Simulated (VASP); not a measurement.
KMgH$_{3}$ (space group Pm-3m): the band gap from VASP (plane waves, PAW) at several levels of theory. Gaps are without spin-orbit coupling. Each level names its cell: its own relaxed one, PBE's, or the starting one. A gap is the smallest over the k-mesh and a band path; hybrids may have named points in place of the path, and GW has the mesh alone.

```csv
level,band gap (eV)
PBEsol (own cell),2.39
r2SCAN (own cell),3.19
```

The cell of the PBEsol (own cell) run:

```
CELL_PARAMETERS angstrom
      3.96799     0.00000     0.00000
      0.00000     3.96799     0.00000
      0.00000     0.00000     3.96799
ATOMIC_POSITIONS crystal
  K  0.00000 0.00000 0.00000
  Mg 0.50000 0.50000 0.50000
  H  0.50000 0.00000 0.50000
  H  0.00000 0.50000 0.50000
  H  0.50000 0.50000 0.00000
```

Only levels that ran to the end are used. Left out are those held back, those with too coarse a band path, GW runs whose mesh misses a band edge, hybrids' fits of cells that aren't cubic and levels without matching references; a question may draw on a part of the rest.

The structure comes from a computed database's KMgH3 entry (Pm-3m); how it stands against other phases isn't given here.
